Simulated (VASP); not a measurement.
# SbRu (Fm-3m) in VASP: electric field gradients with PBE

Aim: the electric field gradients of SbRu with PBE.

Program: VASP 6.6.1. These are calculated values, not measurements. Logs are shortened: lines on timing, memory, paths and dates and some standing lists are left out, and cuts for length are marked.

**1. The structure**

The structure is cubic, space group Fm-3m (No. 225). The conventional cell has a = 5.388 Å, b = 5.388 Å, c = 5.388 Å, α = 90.00°, β = 90.00°, γ = 90.00°. Ru (site symmetry m-3m) has 6 Sb at 2.69 Å as nearest neighbours. Sb (site symmetry m-3m) is surrounded by 6 Ru at 2.69 Å.

The cell comes from a database or a generator and needn't be the stable form of this composition.

**2. Electric field gradients, PBE**

INCAR

```
SYSTEM = SbRu
PREC = Accurate
ENCUT = 520
EDIFF = 1E-8
ISMEAR = -1
SIGMA = 0.08
LREAL = .False.
LASPH = .True.
NELM = 100
ALGO = Normal
ISIF = 2
LWAVE = .False.
LCHARG = .False.
GGA = PE
LEFG = .True.
NBANDS = 16
```

KPOINTS

```
Automatic mesh
0
Gamma
  6 6 6
  0 0 0
```

POSCAR

```
SbRu
1.0
    0.0000000000      2.6942462633      2.6942462633
    2.6942462633      0.0000000000      2.6942462633
    2.6942462633      2.6942462633      0.0000000000
Ru Sb
1 1
Direct
    0.0000000000      0.0000000000      0.0000000000
    0.5000000000      0.5000000000      0.5000000000
```

Potentials or basis: VASP PAW PBE potentials, release 64 (Ru_pv, Sb).

Started as:

```
> cat potpaw_PBE.64/Ru_pv/POTCAR potpaw_PBE.64/Sb/POTCAR > POTCAR
> mpirun -np 1 vasp_std > vasp.out
```

OUTCAR:

```text
SYSTEM = SbRu
   PREC = Accurate
   ENCUT = 520
   EDIFF = 1E-8
   ISMEAR = -1
   LREAL = .False.
   LASPH = .True.
   NELM = 100
   ISIF = 2
   GGA = PE

 ion  position               nearest neighbor table
   1  0.000  0.000  0.000-   2 2.69   2 2.69   2 2.69   2 2.69   2 2.69   2 2.69
   2  0.500  0.500  0.500-   1 2.69   1 2.69   1 2.69   1 2.69   1 2.69   1 2.69

  LATTYP: Found a face centered cubic cell.
 ALAT       =     5.3884925266

  Lattice vectors:

 A1 = (   0.0000000000,   2.6942462633,   2.6942462633)
 A2 = (   2.6942462633,   0.0000000000,   2.6942462633)
 A3 = (   2.6942462633,   2.6942462633,   0.0000000000)

Analysis of symmetry for initial positions (statically):
=====================================================================
 Subroutine PRICEL returns:
 Original cell was already a primitive cell.

 Routine SETGRP: Setting up the symmetry group for a
 face centered cubic supercell.

 Subroutine GETGRP returns: Found 48 space group operations
 (whereof 48 operations were pure point group operations)
 out of a pool of 48 trial point group operations.

The static configuration has the point symmetry O_h .

Analysis of symmetry for dynamics (positions and initial velocities):
=====================================================================
 Subroutine PRICEL returns:
 Original cell was already a primitive cell.

 Routine SETGRP: Setting up the symmetry group for a
 face centered cubic supercell.

 Subroutine GETGRP returns: Found 48 space group operations
 (whereof 48 operations were pure point group operations)
 out of a pool of 48 trial point group operations.

The dynamic configuration has the point symmetry O_h .

 Subroutine INISYM returns: Found 48 space group operations
 (whereof 48 operations are pure point group operations),
 and found     1 'primitive' translations

----------------------------------------------------------------------------------------

                                     Primitive cell

  volume of cell :      39.1149

  direct lattice vectors                    reciprocal lattice vectors
     0.000000000  2.694246263  2.694246263    -0.185580660  0.185580660  0.185580660
     2.694246263  0.000000000  2.694246263     0.185580660 -0.185580660  0.185580660
     2.694246263  2.694246263  0.000000000     0.185580660  0.185580660 -0.185580660

  length of vectors
     3.810239606  3.810239606  3.810239606     0.321435132  0.321435132  0.321435132

  position of ions in fractional coordinates (direct lattice)
     0.000000000  0.000000000  0.000000000
     0.500000000  0.500000000  0.500000000

  ion indices of the primitive-cell ions
   primitive index   ion index
                 1           1
                 2           2

----------------------------------------------------------------------------------------

 KPOINTS: Automatic mesh

Automatic generation of k-mesh.
 Grid dimensions read from file:
 generate k-points for:    6    6    6

 Generating k-lattice:

  Cartesian coordinates                     Fractional coordinates (reciprocal lattice)
    -0.030930110  0.030930110  0.030930110     0.166666667  0.000000000  0.000000000
     0.030930110 -0.030930110  0.030930110     0.000000000  0.166666667  0.000000000
     0.030930110  0.030930110 -0.030930110     0.000000000  0.000000000  0.166666667

  Length of vectors
     0.053572522  0.053572522  0.053572522

  Shift w.r.t. Gamma in fractional coordinates (k-lattice)
     0.000000000  0.000000000  0.000000000

 Subroutine IBZKPT returns following result:
 ===========================================

 Found     16 irreducible k-points:

 Following reciprocal coordinates:
            Coordinates               Weight
  0.000000  0.000000  0.000000      1.000000
  0.166667  0.000000  0.000000      8.000000
  0.333333  0.000000  0.000000      8.000000
  0.500000  0.000000  0.000000      4.000000
  0.166667  0.166667  0.000000      6.000000
  0.333333  0.166667  0.000000     24.000000
[... 8 lines left out ...]
 -0.333333  0.333333  0.166667     24.000000
 -0.333333  0.500000  0.166667     12.000000
   k-points           NKPTS =     16   k-points in BZ     NKDIM =     16   number of bands    NBANDS=     16
   number of dos      NEDOS =    301   number of ions     NIONS =      2
   total plane-waves  NPLWV =  21952
   dimension x,y,z NGX =    28 NGY =   28 NGZ =   28
   dimension x,y,z NGXF=    56 NGYF=   56 NGZF=   56
   ions per type =               1   1
   NGX,Y,Z   is equivalent  to a cutoff of  12.22, 12.22, 12.22 a.u.
   NGXF,Y,Z  is equivalent  to a cutoff of  24.43, 24.43, 24.43 a.u.
 SYSTEM =  SbRu
   PREC   = accura    normal or accurate (medium, high low for compatibility)
   ISTART =      0    job   : 0-new  1-cont  2-samecut
   ICHARG =      2    charge: 1-file 2-atom 10-const
   ISPIN  =      1    spin polarized calculation?
   LNONCOLLINEAR =      F non collinear calculations
   LSORBIT =      F    spin-orbit coupling
   LASPH  =      T    aspherical Exc in radial PAW
   ENCUT  =  520.0 eV  38.22 Ry    6.18 a.u.   7.08  7.08  7.08*2*pi/ulx,y,z
   NELM   =    100;   NELMIN=  2; NELMDL= -5     # of ELM steps
   EDIFF  = 0.1E-07   stopping-criterion for ELM
   LREAL  =      F    real-space projection
   EDIFFG = 0.1E-06   stopping-criterion for IOM
   NSW    =      0    number of steps for IOM
   IBRION =     -1    ionic relax: 0-MD 1-quasi-New 2-CG
   NFREE  =      0    steps in history (QN), initial steepest desc. (CG)
   ISIF   =      2    stress and relaxation
   ISYM   =      2    0-nonsym 1-usesym 2-fastsym
   POTIM  = 0.5000    time-step for ionic-motion
   TEBEG  =    0.0;   TEEND  =   0.0 temperature during run
   PSTRESS=    0.0 pullay stress
   NELECT =      19.0000    total number of electrons
   NUPDOWN=      -1.0000    fix difference up-down
   EMIN   =  10.00;   EMAX   =-10.00  energy-range for DOS
   EFERMI =   0.00;   METHOD = LEGACY
   ISMEAR =    -1;   SIGMA  =   0.08  broadening in eV -4-tet -1-fermi 0-gaus
   EFERMI_NEDOS =   21; number of points for ismear=-14 and -15
   IALGO  =     38    algorithm
   IMIX   =      4    mixing-type and parameters
     AMIX     =   0.40;   BMIX     =  1.00
     AMIX_MAG =   1.60;   BMIX_MAG =  1.00
  volume/ion in A,a.u.               =      19.56       131.98
  Fermi-wavevector in a.u.,A,eV,Ry     =   1.286902  2.431892 22.532830  1.656116
  Thomas-Fermi vector in A             =   2.418948
   LORBIT       =      0    0 simple, 1 ext, 2 COOP (PROOUT), +10 PAW based schemes
   GGA     = PE    functional components
   LHFCALC =     F    Hartree Fock is set to
   AEXX    =    0.0000 exact exchange contribution
   IVDW    =     0    specifies the selected vdW correction
   LEPSILON=     F    determine dielectric tensor
   LRPA    =     F    only Hartree local field effects (RPA)
 non-spin polarized calculation
  energy-cutoff  :      520.00
  volume of cell :       39.11
 maximum number of plane-waves:      1067
   NGX = 15   NGY = 15   NGZ = 15

 number of electron      18.9999993 magnetization

 Free energy of the ion-electron system (eV)
  ---------------------------------------------------
  ext. energy  EPLUGINS =         0.00000000
  ---------------------------------------------------
  free energy    TOTEN  =       -12.61199524 eV

  energy without entropy =      -12.57051515  energy(sigma->0) =      -12.59125519

 E-fermi :  10.0232     XC(G=0): -11.6787

 val. band max:        9.9808669908   @ k =   0.3333   0.0000   0.0000
 cond. band min:      10.0338191365   @ k =  -0.3333   0.1667   0.0000
 fundamental gap:      0.0529521458
 Fermi energy:        10.0232244405

 k-point     1 :       0.0000    0.0000    0.0000
  band No.  band energies     occupation
      1     -31.9344      2.00000
      2     -31.9344      2.00000
      3     -31.9344      2.00000
      4      -2.0082      2.00000
      5       8.1793      2.00000
      6       8.1793      2.00000
[... 8 lines left out ...]
     15      21.1962      0.00000
     16      21.1962      0.00000

 k-point     2 :       0.1667    0.0000    0.0000
  band No.  band energies     occupation
      1     -31.9415      2.00000
      2     -31.9343      2.00000
      3     -31.9343      2.00000
      4      -1.5819      2.00000
      5       7.4270      2.00000
      6       7.6107      2.00000
[... 8 lines left out ...]
     15      20.0386      0.00000
     16      20.0386      0.00000

 k-point     3 :       0.3333    0.0000    0.0000
  band No.  band energies     occupation
      1     -31.9554      2.00000
      2     -31.9340      2.00000
      3     -31.9340      2.00000
      4      -0.4207      2.00000
      5       5.2766      2.00000
      6       6.6599      2.00000
[... 8 lines left out ...]
     15      17.9541      0.00000
     16      21.0523      0.00000

 k-point     4 :       0.5000    0.0000    0.0000
  band No.  band energies     occupation
      1     -31.9623      2.00000
      2     -31.9338      2.00000
      3     -31.9338      2.00000
      4       0.5931      2.00000
      5       3.7701      2.00000
      6       6.2988      2.00000
[... 8 lines left out ...]
     15      16.6497      0.00000
     16      21.5480      0.00000

 k-point     5 :       0.1667    0.1667    0.0000
  band No.  band energies     occupation
      1     -31.9390      2.00000
      2     -31.9369      2.00000
      3     -31.9369      2.00000
      4      -1.4605      2.00000
      5       6.8116      2.00000
      6       7.8754      2.00000
[... 8 lines left out ...]
     15      20.1387      0.00000
     16      20.3406      0.00000

 k-point     6 :       0.3333    0.1667    0.0000
  band No.  band energies     occupation
      1     -31.9503      2.00000
      2     -31.9381      2.00000
      3     -31.9368      2.00000
      4      -0.6111      2.00000
      5       5.6772      2.00000
      6       6.9217      2.00000
[... 8 lines left out ...]
     15      19.9595      0.00000
     16      20.0196      0.00000
[... 115 lines left out ...]
 k-point    13 :       0.5000    0.5000    0.0000
  band No.  band energies     occupation
      1     -31.9589      2.00000
      2     -31.9447      2.00000
      3     -31.9447      2.00000
      4       0.2955      2.00000
      5       5.4958      2.00000
      6       7.1149      2.00000
[... 8 lines left out ...]
     15      22.4612      0.00000
     16      24.0539      0.00000

 k-point    14 :       0.5000    0.3333    0.1667
  band No.  band energies     occupation
      1     -31.9535      2.00000
      2     -31.9453      2.00000
      3     -31.9375      2.00000
      4       0.1515      2.00000
      5       5.1495      2.00000
      6       6.5624      2.00000
[... 8 lines left out ...]
     15      18.4764      0.00000
     16      22.0017      0.00000

 k-point    15 :      -0.3333    0.3333    0.1667
  band No.  band energies     occupation
      1     -31.9555      2.00000
      2     -31.9472      2.00000
      3     -31.9392      2.00000
      4       0.6353      2.00000
      5       5.0061      2.00000
      6       6.0834      2.00000
[... 8 lines left out ...]
     15      20.2887      0.00000
     16      20.8203      0.00000

 k-point    16 :      -0.3333    0.5000    0.1667
  band No.  band energies     occupation
      1     -31.9553      2.00000
      2     -31.9482      2.00000
      3     -31.9431      2.00000
      4       0.5529      2.00000
      5       5.7017      2.00000
      6       6.3981      2.00000
[... 8 lines left out ...]
     15      20.8074      0.00000
     16      21.4632      0.00000

------------------------ aborting loop because EDIFF is reached ----------------------------------------

  FORCE on cell =-STRESS in cart. coord.  units (eV):
  Direction    XX          YY          ZZ          XY          YZ          ZX
  --------------------------------------------------------------------------------------
  -------------------------------------------------------------------------------------
  Total       -0.1633381     -0.1633381     -0.1633381      0.0000000      0.0000000      0.0000000
  in kB       -6.6904626     -6.6904626     -6.6904626      0.0000000      0.0000000      0.0000000
  external PRESSURE =      -6.6904626 kB  Pullay stress =       0.0000000 kB

 VOLUME and BASIS-vectors are now :
 -----------------------------------------------------------------------------
  energy-cutoff  :      520.00
  volume of cell :       39.11
      direct lattice vectors                 reciprocal lattice vectors
     0.000000000  2.694246263  2.694246263    -0.185580660  0.185580660  0.185580660
     2.694246263  0.000000000  2.694246263     0.185580660 -0.185580660  0.185580660
     2.694246263  2.694246263  0.000000000     0.185580660  0.185580660 -0.185580660

 POSITION                                       TOTAL-FORCE (eV/Angst)
 -----------------------------------------------------------------------------------
      0.00000      0.00000      0.00000        -0.000000     -0.000000     -0.000000
      2.69425      2.69425      2.69425         0.000000      0.000000      0.000000
 -----------------------------------------------------------------------------------
    total drift:                               -0.000000      0.000000      0.000000

  FREE ENERGIE OF THE ION-ELECTRON SYSTEM (eV)
  ---------------------------------------------------
  free  energy   TOTEN  =       -12.6119952370 eV

  energy  without entropy=      -12.5705151504  energy(sigma->0) =      -12.59125519

 Electric field gradients (V/A^2)
---------------------------------------------------------------------
 ion       V_xx      V_yy      V_zz      V_xy      V_xz      V_yz
---------------------------------------------------------------------
   1       0.000    -0.000     0.000     0.000     0.000     0.000
   2      -0.000    -0.000    -0.000     0.000     0.000     0.000
---------------------------------------------------------------------

 Electric field gradients after diagonalization (V/A^2)
 (convention: |V_zz| > |V_xx| > |V_yy|)
----------------------------------------------------------------------
 ion       V_xx      V_yy      V_zz     asymmetry (V_yy - V_xx)/ V_zz
----------------------------------------------------------------------
   1      -0.000    -0.000     0.000       0.000
   2      -0.000    -0.000     0.000       0.000
----------------------------------------------------------------------

           NMR quadrupolar parameters

 Cq : quadrupolar parameter    Cq=e*Q*V_zz/h
 eta: asymmetry parameters     (V_yy - V_xx)/ V_zz
 Q  : nuclear electric quadrupole moment in mb (millibarn)
----------------------------------------------------------------------
 ion       Cq(MHz)       eta       Q (mb)
----------------------------------------------------------------------
   1       0.000       0.000       1.000
   2       0.000       0.000       1.000
----------------------------------------------------------------------
```

Wall time 10 s (1 thread of Intel Xeon Platinum 8488C (Sapphire Rapids), shared host); peak memory 0.15 GiB.

What came out:

```
Free energy            : -12.6120 eV
Pressure               : -0.7 GPa
Band gap on the k mesh : none (metal or under the smearing width)
```

Electric field gradients, principal values (V/Å²):
```csv
atom,Vxx,Vyy,Vzz
1 Ru,0.000,0.000,0.000
2 Sb,0.000,0.000,0.000
```
